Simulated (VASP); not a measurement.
A convergence study with VASP on BaO (rock salt): a few settings are varied, all else stays as given below, so the limit is that of these other settings.

```yaml
crystal:
  lattice:
    - [0.00000, 2.77000, 2.77000]
    - [2.77000, 0.00000, 2.77000]
    - [2.77000, 2.77000, 0.00000]
  atoms:
    - { symbol: Ba, position: [0.00000, 0.00000, 0.00000] }
    - { symbol: O, position: [0.50000, 0.50000, 0.50000] }
```

Level of theory: PBE GGA, VASP's PBE PAW potentials (set 64) (plane waves; VASP 6.6.1). The last row used: 700 eV cut-off, 15×15×15 Γ-centred mesh, second-order Methfessel-Paxton smearing of 0.40 eV, potentials Ba_sv O.

BaO is an insulator, so wide Methfessel-Paxton smearing (ISMEAR = 1 or 2) can give it unphysical occupations. Shifts in energy and pressure that come with it are artefacts, and the last row is not the converged limit.

Unless said otherwise, spin-orbit coupling is left out, though it shifts the bands of the heavy elements here.

```json
[
 {"setting": "ISMEAR = -1, SIGMA = 0.01, 4×4×4 mesh", "E (eV/atom)": "-5.8972", "pressure (GPa)": "2.94", "irreducible k-points": "8"},
 {"setting": "ISMEAR = -1, SIGMA = 0.1, 4×4×4 mesh", "E (eV/atom)": "-5.8972", "pressure (GPa)": "2.94", "irreducible k-points": "8"},
 {"setting": "ISMEAR = 0, SIGMA = 0.01, 4×4×4 mesh", "E (eV/atom)": "-5.8972", "pressure (GPa)": "2.94", "irreducible k-points": "8"},
 {"setting": "ISMEAR = 0, SIGMA = 0.2, 4×4×4 mesh", "E (eV/atom)": "-5.8972", "pressure (GPa)": "2.94", "irreducible k-points": "8"},
 {"setting": "ISMEAR = 1, SIGMA = 0.05, 4×4×4 mesh", "E (eV/atom)": "-5.8972", "pressure (GPa)": "2.94", "irreducible k-points": "8"},
 {"setting": "ISMEAR = 1, SIGMA = 0.2, 4×4×4 mesh", "E (eV/atom)": "-5.8975", "pressure (GPa)": "2.83", "irreducible k-points": "8"},
 {"setting": "ISMEAR = 2, SIGMA = 0.05, 4×4×4 mesh", "E (eV/atom)": "-5.8972", "pressure (GPa)": "2.94", "irreducible k-points": "8"},
 {"setting": "ISMEAR = 2, SIGMA = 0.2, 4×4×4 mesh", "E (eV/atom)": "-5.8973", "pressure (GPa)": "2.92", "irreducible k-points": "8"},
 {"setting": "ISMEAR = -1, SIGMA = 0.01, 9×9×9 mesh", "E (eV/atom)": "-5.8989", "pressure (GPa)": "2.92", "irreducible k-points": "35"},
 {"setting": "ISMEAR = -1, SIGMA = 0.2, 9×9×9 mesh", "E (eV/atom)": "-5.8985", "pressure (GPa)": "2.91", "irreducible k-points": "35"},
 {"setting": "ISMEAR = 0, SIGMA = 0.01, 9×9×9 mesh", "E (eV/atom)": "-5.8989", "pressure (GPa)": "2.92", "irreducible k-points": "35"},
 {"setting": "ISMEAR = 0, SIGMA = 0.4, 9×9×9 mesh", "E (eV/atom)": "-5.8989", "pressure (GPa)": "2.92", "irreducible k-points": "35"},
 {"setting": "ISMEAR = 1, SIGMA = 0.05, 9×9×9 mesh", "E (eV/atom)": "-5.8989", "pressure (GPa)": "2.92", "irreducible k-points": "35"},
 {"setting": "ISMEAR = 1, SIGMA = 0.4, 9×9×9 mesh", "E (eV/atom)": "-5.8966", "pressure (GPa)": "2.63", "irreducible k-points": "35"},
 {"setting": "ISMEAR = 2, SIGMA = 0.05, 9×9×9 mesh", "E (eV/atom)": "-5.8989", "pressure (GPa)": "2.92", "irreducible k-points": "35"},
 {"setting": "ISMEAR = 2, SIGMA = 0.4, 9×9×9 mesh", "E (eV/atom)": "-5.8976", "pressure (GPa)": "2.64", "irreducible k-points": "35"},
 {"setting": "ISMEAR = -1, SIGMA = 0.05, 15×15×15 mesh", "E (eV/atom)": "-5.8989", "pressure (GPa)": "2.92", "irreducible k-points": "120"},
 {"setting": "ISMEAR = -1, SIGMA = 0.2, 15×15×15 mesh", "E (eV/atom)": "-5.8985", "pressure (GPa)": "2.91", "irreducible k-points": "120"},
 {"setting": "ISMEAR = 0, SIGMA = 0.1, 15×15×15 mesh", "E (eV/atom)": "-5.8989", "pressure (GPa)": "2.92", "irreducible k-points": "120"},
 {"setting": "ISMEAR = 0, SIGMA = 0.4, 15×15×15 mesh", "E (eV/atom)": "-5.8989", "pressure (GPa)": "2.92", "irreducible k-points": "120"},
 {"setting": "ISMEAR = 1, SIGMA = 0.1, 15×15×15 mesh", "E (eV/atom)": "-5.8989", "pressure (GPa)": "2.91", "irreducible k-points": "120"},
 {"setting": "ISMEAR = 1, SIGMA = 0.4, 15×15×15 mesh", "E (eV/atom)": "-5.8966", "pressure (GPa)": "2.63", "irreducible k-points": "120"},
 {"setting": "ISMEAR = 2, SIGMA = 0.1, 15×15×15 mesh", "E (eV/atom)": "-5.8989", "pressure (GPa)": "2.92", "irreducible k-points": "120"},
 {"setting": "ISMEAR = 2, SIGMA = 0.4, 15×15×15 mesh", "E (eV/atom)": "-5.8976", "pressure (GPa)": "2.64", "irreducible k-points": "120"}
]
```

Left out are rungs that failed or repeat a setting and relaxations that didn't move; long series are thinned to 24 rows.

The compound is BaO in the rock salt structure. The cell was not relaxed at this level.
